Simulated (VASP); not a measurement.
Calculation: PBE GGA, VASP's PBE PAW potentials (set 64) (plane waves; VASP).

The input files of a VASP run:

**POSCAR**
```
MnAs
3.6744410
  0.5190569123  -0.8547395373   0.0000000000
  0.5190569123   0.8547395373   0.0000000000
  0.0000000000   0.0000000000   1.5668750702
Mn As
2 2
Cartesian
  0.0000000000   0.0000000000   0.7834375351
  0.0000000000   0.0000000000   0.0000000000
  0.5190569123   0.2849137489   0.3917187676
  0.5466645114  -0.2849137489   1.1751563027
```

INCAR:
```
SYSTEM=MnAs
PREC=Accurate; ENCUT=400; LREAL=.FALSE.
LASPH=.TRUE.
EDIFF=1E-6; NELM=100; ALGO=Normal
LMAXMIX=4
ISMEAR=-1; SIGMA=0.2
GGA=PE
MAGMOM=2*3.6 2*0.0
ISPIN=2
ISIF=2
LWAVE=.FALSE.; LCHARG=.FALSE.; LORBIT=10
```

### KPOINTS
```
kpoints
0
G
 9 9 5
0 0 0
```

POTCAR, in this order: Mn_pv As (PBE.64 set). Program: vasp_std.

The moments were started parallel, and other spin orders were not tried in this run.

Problem. What does the run give for the energy per atom (σ→0), cell moment, pressure, largest force, band gap (on the k-mesh)?

Solution. 
```yaml
energy per atom (σ→0): -7032 meV/atom
cell_moment: 6.20 μB
band gap (on the k-mesh): none (metal, semimetal or under 0.01 eV)
pressure: -5.07 GPa
largest_force: 0.557 eV/Å
```

### OSZICAR
```
...
DAV:   9    -0.283056070140E+02    0.64901E-02   -0.16184E-01 13794   0.339E+00    0.130E+00
DAV:  10    -0.283084377793E+02   -0.28308E-02   -0.22409E-02 13524   0.988E-01    0.678E-01
DAV:  11    -0.283102688418E+02   -0.18311E-02   -0.71310E-03 13856   0.719E-01    0.200E-01
DAV:  12    -0.283104554429E+02   -0.18660E-03   -0.83251E-04 15008   0.226E-01    0.581E-02
DAV:  13    -0.283104583057E+02   -0.28628E-05   -0.75471E-05 14122   0.590E-02    0.227E-02
DAV:  14    -0.283104647133E+02   -0.64076E-05   -0.19678E-05 13790   0.309E-02    0.721E-03
DAV:  15    -0.283104642623E+02    0.45102E-06   -0.10317E-06  8686   0.730E-03
   1 F= -.28310464E+02 E0= -.28126878E+02  d E =-.367172E+00  mag=     6.2031
```

The compound is MnAs in the NiAs type structure. The cell was not relaxed at this level, atoms are displaced from their ideal sites. The run is one of a series of settings (ISMEAR = -1, SIGMA = 0.2 against the base run), some of them coarse on purpose.
